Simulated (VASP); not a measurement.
Output of a VASP run:

OSZICAR:
```
       N       E                     dE             d eps       ncg     rms          rms(c)
DAV:   1     0.465188021717E+02    0.46519E+02   -0.46247E+03   672   0.822E+02
DAV:   2    -0.138752998468E+02   -0.60394E+02   -0.55476E+02   844   0.133E+02
DAV:   3    -0.177144297739E+02   -0.38391E+01   -0.37401E+01   880   0.374E+01
DAV:   4    -0.177779432537E+02   -0.63513E-01   -0.63462E-01   812   0.532E+00
DAV:   5    -0.177789336818E+02   -0.99043E-03   -0.99036E-03   812   0.804E-01    0.471E+00
DAV:   6    -0.172184280112E+02    0.56051E+00   -0.76639E-01   720   0.403E+00    0.283E+00
DAV:   7    -0.170944791559E+02    0.12395E+00   -0.46848E-01   776   0.322E+00    0.104E+00
DAV:   8    -0.170892468566E+02    0.52323E-02   -0.23157E-02   764   0.946E-01    0.492E-02
DAV:   9    -0.170891858075E+02    0.61049E-04   -0.69954E-04   804   0.193E-01    0.298E-02
DAV:  10    -0.170891902951E+02   -0.44876E-05   -0.46369E-05   812   0.464E-02    0.108E-02
DAV:  11    -0.170891919891E+02   -0.16940E-05   -0.71654E-06   784   0.158E-02    0.454E-03
DAV:  12    -0.170891916125E+02    0.37659E-06   -0.17896E-06   504   0.746E-03
   1 F= -.17089192E+02 E0= -.17089243E+02  d E =-.170892E+02
       N       E                     dE             d eps       ncg     rms          rms(c)
DAV:   1    -0.170895491727E+02   -0.35718E-03   -0.29566E-03   764   0.309E-01    0.305E-02
DAV:   2    -0.170894932517E+02    0.55921E-04   -0.12145E-04   804   0.745E-02    0.173E-02
DAV:   3    -0.170894670027E+02    0.26249E-04   -0.64539E-05   828   0.425E-02    0.297E-03
DAV:   4    -0.170894669852E+02    0.17519E-07   -0.52078E-06   728   0.143E-02
   2 F= -.17089467E+02 E0= -.17089534E+02  d E =-.275373E-03
       N       E                     dE             d eps       ncg     rms          rms(c)
DAV:   1    -0.170899292824E+02   -0.46228E-03   -0.97353E-03   752   0.561E-01    0.556E-02
DAV:   2    -0.170897429600E+02    0.18632E-03   -0.40052E-04   808   0.135E-01    0.315E-02
DAV:   3    -0.170896553289E+02    0.87631E-04   -0.21614E-04   820   0.776E-02    0.538E-03
DAV:   4    -0.170896552593E+02    0.69596E-07   -0.17423E-05   724   0.261E-02    0.264E-03
DAV:   5    -0.170896552796E+02   -0.20294E-07   -0.78270E-07   440   0.617E-03
   3 F= -.17089655E+02 E0= -.17089747E+02  d E =-.463667E-03
       N       E                     dE             d eps       ncg     rms          rms(c)
DAV:   1    -0.170897868834E+02   -0.13162E-03   -0.81266E-04   688   0.205E-01    0.758E-03
DAV:   2    -0.170897890605E+02   -0.21771E-05   -0.30654E-05   820   0.380E-02    0.334E-03
DAV:   3    -0.170897889504E+02    0.11008E-06   -0.90805E-07   432   0.696E-03
   4 F= -.17089789E+02 E0= -.17089885E+02  d E =-.133671E-03
```

### OUTCAR
```
------------------------ aborting loop because EDIFF is reached ----------------------------------------
  FORCE on cell =-STRESS in cart. coord.  units (eV):
  Direction    XX          YY          ZZ          XY          YZ          ZX
  --------------------------------------------------------------------------------------
  Total        0.0151299      0.0151299     -0.0356196      0.0000000      0.0000000      0.0000000
  in kB        0.1944614      0.1944613     -0.4578094      0.0000000      0.0000000      0.0000000
  external PRESSURE =      -0.0229622 kB  Pullay stress =       0.0000000 kB
  volume of cell :      124.66
      direct lattice vectors                 reciprocal lattice vectors
     4.499295315 -0.000000000  0.000000000     0.222257027  0.128320169 -0.000000000
    -2.249647657  3.896503585 -0.000000000     0.000000000  0.256640339 -0.000000000
     0.000000000  0.000000000  7.110416169    -0.000000000 -0.000000000  0.140638744
 POSITION                                       TOTAL-FORCE (eV/Angst)
 -----------------------------------------------------------------------------------
      4.49930     -0.00000      7.11042         0.000000     -0.000000     -0.000000
     -0.00000      2.59767      2.61138         0.000000      0.000000      0.018115
      2.24965      1.29883      4.49904        -0.000000     -0.000000     -0.018115
     -0.00000      2.59767      5.51717         0.000000      0.000000     -0.001443
      2.24965      1.29883      1.59325        -0.000000     -0.000000      0.001443
 -----------------------------------------------------------------------------------
    total drift:                               -0.000000      0.000000      0.000000
  FREE ENERGIE OF THE ION-ELECTRON SYSTEM (eV)
  ---------------------------------------------------
  free  energy   TOTEN  =       -17.0897889504 eV

  energy  without entropy=      -17.0900784027  energy(sigma->0) =      -17.08988543

 reached required accuracy - stopping structural energy minimisation
```
(Selected blocks of OUTCAR.)

### POSCAR
```
Mg3Sb2
1
    4.5072442481    -0.0000000000     0.0000000000
   -2.2536221240     3.9033875612     0.0000000000
    0.0000000000     0.0000000000     7.0847477865
Mg Sb
3 2
Direct
  0.0000000000   1.0000000000   0.0000000000
  0.3333330000   0.6666670000   0.3662942573
  0.6666670000   0.3333330000   0.6337057427
  0.3333330000   0.6666670000   0.7758467874
  0.6666670000   0.3333330000   0.2241532126
```

### Question
Write an INCAR and KPOINTS that could have produced this output.

### Answer
This is not unique; one that fits is the input of the run itself, LDA (Ceperley-Alder, Perdew-Zunger), plane waves, VASP's LDA PAW potentials (set 64).

**INCAR**
```
ALGO = Normal
SIGMA = 0.1   # width (eV)
LCHARG = .FALSE.
EDIFF = 1E-6
SYSTEM = Mg3Sb2
LMAXMIX = 4
LASPH = .TRUE.   # aspherical one-centre terms
EDIFFG = -0.02   # ionic stop
ISMEAR = 1
ENCUT = 400   # plane-wave cut-off (eV)
LREAL = .FALSE.
NSW = 60   # most ionic steps
ISIF = 3   # ions, shape and volume
NELM = 100   # most electronic steps
LWAVE = .FALSE.
PREC = Accurate
IBRION = 2   # conjugate gradients
```

File KPOINTS:
```
K-points
0
Gamma
 7 7 4
```

POTCAR, in this order: Mg Sb (LDA.64 set). Program: vasp_std.

The structure comes from a computed database's Mg3Sb2 entry (P-3m1); how it stands against other phases isn't given here. This run relaxes it. Symmetry was kept, so distortions that lower it aren't found. The start is the result of an earlier pass.
